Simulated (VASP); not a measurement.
# Ir3Rh (Fm-3m) in VASP: notebook, part 2 of 2

VASP 6.6.1. The steps go on from the part before.

## (5) Single point, PBEsol

This run uses another cell than the first one, of 14.68 Å³/atom.

Contents of INCAR:

```
SYSTEM = Ir3Rh
PREC = Accurate
ENCUT = 500
EDIFF = 1E-6
ISMEAR = -1
SIGMA = 0.1
LREAL = .False.
LASPH = .True.
NELM = 120
ALGO = Normal
ISIF = 2
LWAVE = .False.
LCHARG = .False.
GGA = PS
NBANDS = 29
GGA_COMPAT = .False.
```

Contents of KPOINTS:

```
Automatic mesh
0
Gamma
  6 6 6
  0 0 0
```

Contents of POSCAR:

```
Ir3Rh
1.0
    0.0000000000      3.0851541195      3.0851541195
    3.0851541195      0.0000000000      3.0851541195
    3.0851541195      3.0851541195      0.0000000000
Rh Ir
1 3
Direct
    0.0000000000      0.0000000000      0.0000000000
    0.5000000000      0.5000000000      0.5000000000
    0.2500000000      0.2500000000      0.2500000000
    0.7500000000      0.7500000000      0.7500000000
```

Potentials or basis: VASP PAW PBE potentials, release 64 (Rh_pv, Ir).

On the command line:

```bash
$ cat potpaw_PBE.64/Rh_pv/POTCAR potpaw_PBE.64/Ir/POTCAR > POTCAR
$ mpirun -np 1 vasp_std > vasp.out
```

OUTCAR:

```text
SYSTEM = Ir3Rh
   PREC = Accurate
   ENCUT = 500
   EDIFF = 1E-6
   ISMEAR = -1
   LREAL = .False.
   LASPH = .True.
   NELM = 120
   ISIF = 2
   GGA = PS

 ion  position               nearest neighbor table
   1  0.000  0.000  0.000-   4 2.67   4 2.67   4 2.67   3 2.67   4 2.67   3 2.67   3 2.67   3 2.67
                             2 3.09   2 3.09   2 3.09   2 3.09   2 3.09   2 3.09
   2  0.500  0.500  0.500-   3 2.67   3 2.67   3 2.67   3 2.67   4 2.67   4 2.67   4 2.67   4 2.67
                             1 3.09   1 3.09   1 3.09   1 3.09   1 3.09   1 3.09
   3  0.250  0.250  0.250-   1 2.67   1 2.67   1 2.67   1 2.67   2 2.67   2 2.67   2 2.67   2 2.67
                             4 3.09   4 3.09   4 3.09   4 3.09   4 3.09   4 3.09
   4  0.750  0.750  0.750-   2 2.67   2 2.67   2 2.67   1 2.67   2 2.67   1 2.67   1 2.67   1 2.67
                             3 3.09   3 3.09   3 3.09   3 3.09   3 3.09   3 3.09

  LATTYP: Found a face centered cubic cell.
 ALAT       =     6.1703082390

  Lattice vectors:

 A1 = (   0.0000000000,   3.0851541195,   3.0851541195)
 A2 = (   3.0851541195,   0.0000000000,   3.0851541195)
 A3 = (   3.0851541195,   3.0851541195,   0.0000000000)

Analysis of symmetry for initial positions (statically):
=====================================================================
 Subroutine PRICEL returns:
 Original cell was already a primitive cell.

 Routine SETGRP: Setting up the symmetry group for a
 face centered cubic supercell.

 Subroutine GETGRP returns: Found 48 space group operations
 (whereof 48 operations were pure point group operations)
 out of a pool of 48 trial point group operations.

The static configuration has the point symmetry O_h .

Analysis of symmetry for dynamics (positions and initial velocities):
=====================================================================
 Subroutine PRICEL returns:
 Original cell was already a primitive cell.

 Routine SETGRP: Setting up the symmetry group for a
 face centered cubic supercell.

 Subroutine GETGRP returns: Found 48 space group operations
 (whereof 48 operations were pure point group operations)
 out of a pool of 48 trial point group operations.

The dynamic configuration has the point symmetry O_h .

 Subroutine INISYM returns: Found 48 space group operations
 (whereof 48 operations are pure point group operations),
 and found     1 'primitive' translations

----------------------------------------------------------------------------------------

                                     Primitive cell

  volume of cell :      58.7301

  direct lattice vectors                    reciprocal lattice vectors
     0.000000000  3.085154119  3.085154119    -0.162066458  0.162066458  0.162066458
     3.085154119  0.000000000  3.085154119     0.162066458 -0.162066458  0.162066458
     3.085154119  3.085154119  0.000000000     0.162066458  0.162066458 -0.162066458

  length of vectors
     4.363066798  4.363066798  4.363066798     0.280707339  0.280707339  0.280707339

  position of ions in fractional coordinates (direct lattice)
     0.000000000  0.000000000  0.000000000
     0.500000000  0.500000000  0.500000000
     0.250000000  0.250000000  0.250000000
     0.750000000  0.750000000  0.750000000

  ion indices of the primitive-cell ions
   primitive index   ion index
                 1           1
                 2           2
[... 26 lines left out ...]

 Found     16 irreducible k-points:

 Following reciprocal coordinates:
            Coordinates               Weight
  0.000000  0.000000  0.000000      1.000000
  0.166667  0.000000  0.000000      8.000000
  0.333333  0.000000  0.000000      8.000000
  0.500000  0.000000  0.000000      4.000000
  0.166667  0.166667  0.000000      6.000000
  0.333333  0.166667  0.000000     24.000000
[... 8 lines left out ...]
 -0.333333  0.333333  0.166667     24.000000
 -0.333333  0.500000  0.166667     12.000000
   k-points           NKPTS =     16   k-points in BZ     NKDIM =     16   number of bands    NBANDS=     29
   number of dos      NEDOS =    301   number of ions     NIONS =      4
   total plane-waves  NPLWV =  32768
   dimension x,y,z NGX =    32 NGY =   32 NGZ =   32
   dimension x,y,z NGXF=    64 NGYF=   64 NGZF=   64
   ions per type =               1   3
   NGX,Y,Z   is equivalent  to a cutoff of  12.19, 12.19, 12.19 a.u.
   NGXF,Y,Z  is equivalent  to a cutoff of  24.39, 24.39, 24.39 a.u.
 SYSTEM =  Ir3Rh
   PREC   = accura    normal or accurate (medium, high low for compatibility)
   ISTART =      0    job   : 0-new  1-cont  2-samecut
   ICHARG =      2    charge: 1-file 2-atom 10-const
   ISPIN  =      1    spin polarized calculation?
   LNONCOLLINEAR =      F non collinear calculations
   LSORBIT =      F    spin-orbit coupling
   LASPH  =      T    aspherical Exc in radial PAW
   ENCUT  =  500.0 eV  36.75 Ry    6.06 a.u.   7.95  7.95  7.95*2*pi/ulx,y,z
   NELM   =    120;   NELMIN=  2; NELMDL= -5     # of ELM steps
   EDIFF  = 0.1E-05   stopping-criterion for ELM
   LREAL  =      F    real-space projection
   EDIFFG = 0.1E-04   stopping-criterion for IOM
   NSW    =      0    number of steps for IOM
   IBRION =     -1    ionic relax: 0-MD 1-quasi-New 2-CG
   NFREE  =      0    steps in history (QN), initial steepest desc. (CG)
   ISIF   =      2    stress and relaxation
   ISYM   =      2    0-nonsym 1-usesym 2-fastsym
   POTIM  = 0.5000    time-step for ionic-motion
   TEBEG  =    0.0;   TEEND  =   0.0 temperature during run
   PSTRESS=    0.0 pullay stress
   NELECT =      42.0000    total number of electrons
   NUPDOWN=      -1.0000    fix difference up-down
   EMIN   =  10.00;   EMAX   =-10.00  energy-range for DOS
   EFERMI =   0.00;   METHOD = LEGACY
   ISMEAR =    -1;   SIGMA  =   0.10  broadening in eV -4-tet -1-fermi 0-gaus
   EFERMI_NEDOS =   21; number of points for ismear=-14 and -15
   IALGO  =     38    algorithm
   IMIX   =      4    mixing-type and parameters
     AMIX     =   0.40;   BMIX     =  1.00
     AMIX_MAG =   1.60;   BMIX_MAG =  1.00
  volume/ion in A,a.u.               =      14.68        99.08
  Fermi-wavevector in a.u.,A,eV,Ry     =   1.463989  2.766538 29.160863  2.143263
  Thomas-Fermi vector in A             =   2.580018
   LORBIT       =      0    0 simple, 1 ext, 2 COOP (PROOUT), +10 PAW based schemes
   GGA     = PS    functional components
   LHFCALC =     F    Hartree Fock is set to
   AEXX    =    0.0000 exact exchange contribution
   IVDW    =     0    specifies the selected vdW correction
   LEPSILON=     F    determine dielectric tensor
   LRPA    =     F    only Hartree local field effects (RPA)
 non-spin polarized calculation
  energy-cutoff  :      500.00
  volume of cell :       58.73
 maximum number of plane-waves:      1524
   NGX = 15   NGY = 15   NGZ = 15

 number of electron      41.9999996 magnetization

 Free energy of the ion-electron system (eV)
  ---------------------------------------------------
  ext. energy  EPLUGINS =         0.00000000
  ---------------------------------------------------
  free energy    TOTEN  =       -35.43746634 eV

  energy without entropy =      -35.11292529  energy(sigma->0) =      -35.27519581

 E-fermi :   9.6454     XC(G=0): -13.8516

 val. band max:        9.6396322254   @ k =   0.5000   0.3333   0.0000
 cond. band min:       9.6458153602   @ k =   0.5000   0.3333   0.1667
 fundamental gap:      0.0061831348
 Fermi energy:         9.6454424356

 k-point     1 :       0.0000    0.0000    0.0000
  band No.  band energies     occupation
      1     -36.6534      2.00000
      2     -36.6534      2.00000
      3     -36.6534      2.00000
      4      -0.1928      2.00000
      5       3.0848      2.00000
      6       3.0848      2.00000
[... 501 lines left out ...]
     28      18.6817      0.00000
     29      19.7272      0.00000

------------------------ aborting loop because EDIFF is reached ----------------------------------------

  FORCE on cell =-STRESS in cart. coord.  units (eV):
  Direction    XX          YY          ZZ          XY          YZ          ZX
  --------------------------------------------------------------------------------------
  -------------------------------------------------------------------------------------
  Total       -2.0448693     -2.0448693     -2.0448693     -0.0000000      0.0000000     -0.0000000
  in kB      -55.7847567    -55.7847567    -55.7847567     -0.0000000      0.0000000     -0.0000000
  external PRESSURE =     -55.7847567 kB  Pullay stress =       0.0000000 kB

 VOLUME and BASIS-vectors are now :
 -----------------------------------------------------------------------------
  energy-cutoff  :      500.00
  volume of cell :       58.73
      direct lattice vectors                 reciprocal lattice vectors
     0.000000000  3.085154119  3.085154119    -0.162066458  0.162066458  0.162066458
     3.085154119  0.000000000  3.085154119     0.162066458 -0.162066458  0.162066458
     3.085154119  3.085154119  0.000000000     0.162066458  0.162066458 -0.162066458

 POSITION                                       TOTAL-FORCE (eV/Angst)
 -----------------------------------------------------------------------------------
      0.00000      0.00000      0.00000        -0.000000     -0.000000     -0.000000
      3.08515      3.08515      3.08515        -0.000000     -0.000000     -0.000000
      1.54258      1.54258      1.54258        -0.000000     -0.000000      0.000000
      4.62773      4.62773      4.62773         0.000000      0.000000      0.000000
 -----------------------------------------------------------------------------------
    total drift:                                0.000000     -0.000000      0.000000

  FREE ENERGIE OF THE ION-ELECTRON SYSTEM (eV)
  ---------------------------------------------------
  free  energy   TOTEN  =       -35.4374663363 eV

  energy  without entropy=      -35.1129252874  energy(sigma->0) =      -35.27519581
```

OSZICAR:

```text
N       E                     dE             d eps       ncg     rms          rms(c)
DAV:   1     0.434719461838E+03    0.43472E+03   -0.20964E+04   992   0.146E+03
DAV:   2    -0.167596896410E+02   -0.45148E+03   -0.43371E+03   933   0.453E+02
DAV:   3    -0.371429992655E+02   -0.20383E+02   -0.18757E+02  1098   0.103E+02
DAV:   4    -0.377208434881E+02   -0.57784E+00   -0.57444E+00  1042   0.172E+01
DAV:   5    -0.377367955343E+02   -0.15952E-01   -0.15949E-01  1120   0.270E+00    0.273E+01
DAV:   6    -0.366150497433E+02    0.11217E+01   -0.10926E+01  1170   0.244E+01    0.169E+01
DAV:   7    -0.369232351835E+02   -0.30819E+00   -0.32442E+01  1139   0.279E+01    0.137E+01
DAV:   8    -0.356850930184E+02    0.12381E+01   -0.20281E+00  1173   0.149E+01    0.462E+00
DAV:   9    -0.355349742025E+02    0.15012E+00   -0.60378E-01  1322   0.711E+00    0.297E+00
DAV:  10    -0.354417312661E+02    0.93243E-01   -0.40914E-01  1237   0.439E+00    0.120E+00
DAV:  11    -0.354378037672E+02    0.39275E-02   -0.18658E-02   983   0.130E+00    0.235E-01
DAV:  12    -0.354376142923E+02    0.18947E-03   -0.11685E-03  1043   0.360E-01    0.148E-01
DAV:  13    -0.354374676341E+02    0.14666E-03   -0.72206E-04  1250   0.195E-01    0.323E-02
DAV:  14    -0.354374719819E+02   -0.43479E-05   -0.27196E-05  1011   0.427E-02    0.250E-02
DAV:  15    -0.354374668787E+02    0.51032E-05   -0.50698E-06   574   0.154E-02    0.927E-03
DAV:  16    -0.354374663363E+02    0.54242E-06   -0.17105E-06   499   0.789E-03
   1 F= -.35437466E+02 E0= -.35275196E+02  d E =-.324541E+00
```

Run time: 28 s. Hardware: 1 thread of Intel Xeon Platinum 8375C at 2.90GHz (Ice Lake), shared host; peak memory 0.18 GiB.

Results:

```yaml
Free_energy: -35.4375 eV
Pressure: -5.6 GPa
Band_gap_on_the_k_mesh: zero (bands 21 and 22 overlap by 0.30 eV)
```

Caveat: the cell is stretched beyond the rest volume of this level; the PAW data sets were made with another functional, which shifts forces and pressure a little; spin-orbit coupling is left out, which moves the levels of the heavy elements.

## (6) Overview

```csv
cell,gap on the mesh (eV),pressure (GPa)
"a = 4.305 Å, angles 60.0°, 4 atoms",none,7.6
"a = 4.334 Å, angles 60.0°, 4 atoms",none,0.6
"a = 4.363 Å, angles 60.0°, 4 atoms",none,-5.6
```

Alike in all rows: task single point; level PBEsol; potentials or basis VASP PAW PBE potentials, release 64 (Rh_pv, Ir); no spin polarisation; k mesh 6 × 6 × 6; cutoff (eV) 500; smearing fermi-dirac 0.1 eV.

Caveats: the PAW data sets were made with another functional, which shifts forces and pressure a little; spin-orbit coupling is left out, which moves the levels of the heavy elements; the cell is squeezed below the rest volume of this level (at least some runs); the cell is stretched beyond the rest volume of this level (at least some runs).

Total energies depend on the potentials used, so only differences within one code and one set of settings carry meaning.
